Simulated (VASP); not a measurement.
# GdIn3 (Pm-3m) in VASP: single point with r2SCAN

Aim: the single point of GdIn3 with r2SCAN.

All numbers are computed with VASP 6.6.1; they aren't measurements. Logs are shortened: lines on timing, memory, paths and dates and some standing lists are left out, and cuts for length are marked.

## (1) The cell of the first run

The structure is cubic, space group Pm-3m (No. 221). Conventional cell: a = 4.606 Å, b = 4.606 Å, c = 4.606 Å, α = 90.00°, β = 90.00°, γ = 90.00°. Within 4.3 Å of Gd (site symmetry m-3m) lie 12 In at 3.26 Å. Within 4.3 Å of In (site symmetry 4/mmm) lie 4 Gd at 3.26 Å and 8 In at 3.26 Å.

## (2) Single point, r2SCAN, collinear spin, ferromagnetic start

Input file POSCAR:

```
GdIn3
1.0
    4.6062026126      0.0000000000      0.0000000000
    0.0000000000      4.6062026126      0.0000000000
    0.0000000000      0.0000000000      4.6062026126
Gd In
1 3
Direct
    0.0000000000      0.0000000000      0.0000000000
    0.0000000000      0.5000000000      0.5000000000
    0.5000000000      0.5000000000      0.0000000000
    0.5000000000      0.0000000000      0.5000000000
```

Input file INCAR.step1:

```
ALGO     = Normal         # electronic algorithm
EDIFF    = 1E-4           # SCF threshold, eV
ENCUT    = 520            # plane-wave cutoff, eV
GGA      = PE             # functional
ISMEAR   = 0              # smearing method
ISPIN    = 2              # spin polarisation
LASPH    = True           # aspherical terms in the spheres
LCHARG   = False          # write CHGCAR
LMAXMIX  = 6              # l up to which the mixer works
LREAL    = False          # projectors in reciprocal space
LWAVE    = True           # write WAVECAR
MAGMOM   = 7 0 0 0        # initial moments
NBANDS   = 40             # bands
NELM     = 150            # most SCF steps
PREC     = Accurate       # precision mode
SIGMA    = 0.1            # smearing width, eV
```

Input file INCAR.step2:

```
ALGO     = Normal         # electronic algorithm
EDIFF    = 1E-6           # SCF threshold, eV
ENCUT    = 520            # plane-wave cutoff, eV
ISIF     = 2              # what is computed and relaxed
ISMEAR   = 0              # smearing method
ISPIN    = 2              # spin polarisation
ISTART   = 1            
LASPH    = True           # aspherical terms in the spheres
LCHARG   = False          # write CHGCAR
LMAXMIX  = 6              # l up to which the mixer works
LMIXTAU  = True         
LORBIT   = 11             # projections on sites
LREAL    = False          # projectors in reciprocal space
LWAVE    = False          # write WAVECAR
MAGMOM   = 7 0 0 0        # initial moments
METAGGA  = R2SCAN         # meta-GGA
NBANDS   = 40             # bands
NELM     = 150            # most SCF steps
PREC     = Accurate       # precision mode
SIGMA    = 0.1            # smearing width, eV
```

Input file KPOINTS:

```
k-points
0
Gamma
  4 4 4
```

Potentials or basis: VASP PAW PBE potentials, release 64 (Gd, In_d).

Launch:

```
$ cat potpaw_PBE.64/Gd/POTCAR potpaw_PBE.64/In_d/POTCAR > POTCAR
$ cp INCAR.step1 INCAR
$ mpirun -np 1 vasp_std > vasp.out
$ cp INCAR.step2 INCAR
$ mpirun -np 1 vasp_std > vasp.out
```

OUTCAR:

```text
EDIFF = 1E-6
   ENCUT = 520
   ISIF = 2
   ISMEAR = 0
   ISPIN = 2
   ISTART = 1
   LASPH = True
   LORBIT = 11
   LREAL = False
   METAGGA = R2SCAN
   NELM = 150
   PREC = Accurate

 ion  position               nearest neighbor table
   1  0.000  0.000  0.000-   2 3.26   3 3.26   4 3.26   2 3.26   4 3.26   2 3.26   3 3.26   2 3.26
                             3 3.26   4 3.26   4 3.26   3 3.26
   2  0.000  0.500  0.500-   1 3.26   3 3.26   4 3.26   1 3.26   3 3.26   1 3.26   4 3.26   1 3.26
                             3 3.26   4 3.26   3 3.26   4 3.26
   3  0.500  0.500  0.000-   1 3.26   2 3.26   4 3.26   2 3.26   4 3.26   1 3.26   4 3.26   4 3.26
                             1 3.26   2 3.26   2 3.26   1 3.26
   4  0.500  0.000  0.500-   1 3.26   2 3.26   3 3.26   1 3.26   3 3.26   2 3.26   3 3.26   3 3.26
                             1 3.26   2 3.26   1 3.26   2 3.26

  LATTYP: Found a simple cubic cell.
 ALAT       =     4.6062026126

  Lattice vectors:

 A1 = (   4.6062026126,   0.0000000000,   0.0000000000)
 A2 = (   0.0000000000,   4.6062026126,   0.0000000000)
 A3 = (   0.0000000000,   0.0000000000,   4.6062026126)

Analysis of symmetry for initial positions (statically):
=====================================================================
 Subroutine PRICEL returns:
 Original cell was already a primitive cell.

 Routine SETGRP: Setting up the symmetry group for a
 simple cubic supercell.

 Subroutine GETGRP returns: Found 48 space group operations
 (whereof 48 operations were pure point group operations)
 out of a pool of 48 trial point group operations.

The static configuration has the point symmetry O_h .

Analysis of symmetry for dynamics (positions and initial velocities):
=====================================================================
 Subroutine PRICEL returns:
 Original cell was already a primitive cell.

 Routine SETGRP: Setting up the symmetry group for a
 simple cubic supercell.

 Subroutine GETGRP returns: Found 48 space group operations
 (whereof 48 operations were pure point group operations)
 out of a pool of 48 trial point group operations.

The dynamic configuration has the point symmetry O_h .

Analysis of structural, dynamic, and magnetic symmetry:
=====================================================================
 Subroutine PRICEL returns:
 Original cell was already a primitive cell.

 Routine SETGRP: Setting up the symmetry group for a
 simple cubic supercell.

 Subroutine GETGRP returns: Found 48 space group operations
 (whereof 48 operations were pure point group operations)
 out of a pool of 48 trial point group operations.

The overall configuration has the point symmetry O_h .

 Subroutine INISYM returns: Found 48 space group operations
 (whereof 48 operations are pure point group operations),
 and found     1 'primitive' translations

----------------------------------------------------------------------------------------

                                     Primitive cell

  volume of cell :      97.7303

  direct lattice vectors                    reciprocal lattice vectors
     4.606202613  0.000000000  0.000000000     0.217098570  0.000000000  0.000000000
     0.000000000  4.606202613  0.000000000     0.000000000  0.217098570  0.000000000
     0.000000000  0.000000000  4.606202613     0.000000000  0.000000000  0.217098570

  length of vectors
     4.606202613  4.606202613  4.606202613     0.217098570  0.217098570  0.217098570

  position of ions in fractional coordinates (direct lattice)
     0.000000000  0.000000000  0.000000000
     0.000000000  0.500000000  0.500000000
     0.500000000  0.500000000  0.000000000
     0.500000000  0.000000000  0.500000000

  ion indices of the primitive-cell ions
   primitive index   ion index
                 1           1
                 2           2
                 3           3
                 4           4

----------------------------------------------------------------------------------------

 KPOINTS: k-points

Automatic generation of k-mesh.
 Grid dimensions read from file:
[... 24 lines left out ...]
  0.500000  0.000000  0.000000      3.000000
  0.250000  0.250000  0.000000     12.000000
  0.500000  0.250000  0.000000     12.000000
  0.500000  0.500000  0.000000      3.000000
  0.250000  0.250000  0.250000      8.000000
  0.500000  0.250000  0.250000     12.000000
  0.500000  0.500000  0.250000      6.000000
  0.500000  0.500000  0.500000      1.000000
   k-points           NKPTS =     10   k-points in BZ     NKDIM =     10   number of bands    NBANDS=     40
   number of dos      NEDOS =    301   number of ions     NIONS =      4
   total plane-waves  NPLWV =  46656
   dimension x,y,z NGX =    36 NGY =   36 NGZ =   36
   dimension x,y,z NGXF=    72 NGYF=   72 NGZF=   72
   ions per type =               1   3
   NGX,Y,Z   is equivalent  to a cutoff of  12.99, 12.99, 12.99 a.u.
   NGXF,Y,Z  is equivalent  to a cutoff of  25.99, 25.99, 25.99 a.u.
 SYSTEM =  unknown system
   PREC   = accura    normal or accurate (medium, high low for compatibility)
   ISTART =      1    job   : 0-new  1-cont  2-samecut
   ICHARG =      0    charge: 1-file 2-atom 10-const
   ISPIN  =      2    spin polarized calculation?
   LNONCOLLINEAR =      F non collinear calculations
   LSORBIT =      F    spin-orbit coupling
   LASPH  =      T    aspherical Exc in radial PAW
   ENCUT  =  520.0 eV  38.22 Ry    6.18 a.u.   8.56  8.56  8.56*2*pi/ulx,y,z
   NELM   =    150;   NELMIN=  2; NELMDL=  0     # of ELM steps
   EDIFF  = 0.1E-05   stopping-criterion for ELM
   LREAL  =      F    real-space projection
   EDIFFG = 0.1E-04   stopping-criterion for IOM
   NSW    =      0    number of steps for IOM
   IBRION =     -1    ionic relax: 0-MD 1-quasi-New 2-CG
   NFREE  =      0    steps in history (QN), initial steepest desc. (CG)
   ISIF   =      2    stress and relaxation
   ISYM   =      2    0-nonsym 1-usesym 2-fastsym
   POTIM  = 0.5000    time-step for ionic-motion
   TEBEG  =    0.0;   TEEND  =   0.0 temperature during run
   PSTRESS=    0.0 pullay stress
   NELECT =      57.0000    total number of electrons
   NUPDOWN=      -1.0000    fix difference up-down
   EMIN   =  10.00;   EMAX   =-10.00  energy-range for DOS
   EFERMI =   0.00;   METHOD = LEGACY
   ISMEAR =     0;   SIGMA  =   0.10  broadening in eV -4-tet -1-fermi 0-gaus
   EFERMI_NEDOS =   21; number of points for ismear=-14 and -15
   IALGO  =     38    algorithm
   IMIX   =      4    mixing-type and parameters
     AMIX     =   0.40;   BMIX     =  1.00
     AMIX_MAG =   1.60;   BMIX_MAG =  1.00
  volume/ion in A,a.u.               =      24.43       164.88
  Fermi-wavevector in a.u.,A,eV,Ry     =   1.367803  2.584772 25.454920  1.870884
  Thomas-Fermi vector in A             =   2.493823
   LORBIT       =     11    0 simple, 1 ext, 2 COOP (PROOUT), +10 PAW based schemes
   METAGGA = R2SCAN    functional components
   LHFCALC =     F    Hartree Fock is set to
   AEXX    =    0.0000 exact exchange contribution
   IVDW    =     0    specifies the selected vdW correction
   LEPSILON=     F    determine dielectric tensor
   LRPA    =     F    only Hartree local field effects (RPA)
 spin polarized calculation
 Gauss-broadening in eV      SIGMA  =   0.10
  energy-cutoff  :      520.00
  volume of cell :       97.73
 maximum number of plane-waves:      2666
 NGX is ok and might be reduce to    36
   NGX = 17   NGY = 17   NGZ = 17

 number of electron      56.9999958 magnetization       7.2785079

 Free energy of the ion-electron system (eV)
  ---------------------------------------------------
  ext. energy  EPLUGINS =         0.00000000
  ---------------------------------------------------
  free energy    TOTEN  =      -110.92970547 eV

  energy without entropy =     -110.92215671  energy(sigma->0) =     -110.92593109

 E-fermi :   7.4613     XC(G=0): -11.6766

 val. band max:        7.3248009245   @ k =   0.5000   0.2500   0.0000
 cond. band min:       7.4891260588   @ k =   0.2500   0.0000   0.0000
 fundamental gap:      0.1643251343
 Fermi energy:         7.4613307224

 spin component 1

 k-point     1 :       0.0000    0.0000    0.0000
  band No.  band energies     occupation
      1     -39.8394      1.00000
      2     -16.5403      1.00000
      3     -16.5403      1.00000
      4     -16.5403      1.00000
      5      -7.9734      1.00000
      6      -7.9734      1.00000
[... 419 lines left out ...]
     39      11.8827      0.00000
     40      16.5679      0.00000
 Fermi energy:         7.4613307224

 spin component 2

 k-point     1 :       0.0000    0.0000    0.0000
  band No.  band energies     occupation
      1     -36.0235      1.00000
      2     -13.9123      1.00000
      3     -13.9123      1.00000
      4     -13.9123      1.00000
      5      -7.9780      1.00000
      6      -7.9780      1.00000
[... 419 lines left out ...]
     39      13.1128      0.00000
     40      16.8430      0.00000

------------------------ aborting loop because EDIFF is reached ----------------------------------------

  FORCE on cell =-STRESS in cart. coord.  units (eV):
  Direction    XX          YY          ZZ          XY          YZ          ZX
  --------------------------------------------------------------------------------------
  -------------------------------------------------------------------------------------
  Total        0.9732889      0.9732889      0.9732889      0.0000000     -0.0000000      0.0000000
  in kB       15.9559715     15.9559715     15.9559715      0.0000000     -0.0000000      0.0000000
  external PRESSURE =      15.9559715 kB  Pullay stress =       0.0000000 kB

 VOLUME and BASIS-vectors are now :
 -----------------------------------------------------------------------------
  energy-cutoff  :      520.00
  volume of cell :       97.73
      direct lattice vectors                 reciprocal lattice vectors
     4.606202613  0.000000000  0.000000000     0.217098570  0.000000000  0.000000000
     0.000000000  4.606202613  0.000000000     0.000000000  0.217098570  0.000000000
     0.000000000  0.000000000  4.606202613     0.000000000  0.000000000  0.217098570

 POSITION                                       TOTAL-FORCE (eV/Angst)
 -----------------------------------------------------------------------------------
      0.00000      0.00000      0.00000         0.000000      0.000000      0.000000
      0.00000      2.30310      2.30310         0.000000      0.000000      0.000000
      2.30310      2.30310      0.00000         0.000000      0.000000      0.000000
      2.30310      0.00000      2.30310         0.000000      0.000000      0.000000
 -----------------------------------------------------------------------------------
    total drift:                                0.000000      0.000000      0.000000

  FREE ENERGIE OF THE ION-ELECTRON SYSTEM (eV)
  ---------------------------------------------------
  free  energy   TOTEN  =      -110.9297054749 eV

  energy  without entropy=     -110.9221567068  energy(sigma->0) =     -110.92593109

 total charge

# of ion       s       p       d       f       tot
--------------------------------------------------
    1        2.030   5.624   0.616   6.953  15.223
    2        0.928   0.718   9.842   0.000  11.487
    3        0.928   0.718   9.842   0.000  11.487
    4        0.928   0.718   9.842   0.000  11.487
--------------------------------------------------
tot          4.814   7.778  30.141   6.953  49.686

 magnetization (x)

# of ion       s       p       d       f       tot
--------------------------------------------------
    1       -0.008  -0.135   0.144   6.869   6.870
    2       -0.011   0.002   0.002   0.000  -0.006
    3       -0.011   0.002   0.002   0.000  -0.006
    4       -0.011   0.002   0.002   0.000  -0.006
--------------------------------------------------
tot         -0.040  -0.128   0.151   6.869   6.853
```

Run time: 4.6 min. Hardware: 1 thread of Intel Xeon Platinum 8488C (Sapphire Rapids), shared host; peak memory 0.29 GiB.

Results:

```
Free energy                                           : -110.9297 eV
Pressure                                              : 1.6 GPa
Net moment                                            : 7.28 μB per cell
Site moments                                          : Gd +6.87; In -0.01 μB
Valence electrons inside the program's atomic spheres : Gd 15.22; In 11.49
```

Caveat: the PAW data sets were made with another functional, which shifts forces and pressure a little; spin-orbit coupling is left out, which moves the levels of the heavy elements; semilocal functionals describe open f shells poorly, which spoils levels, moments and volumes.
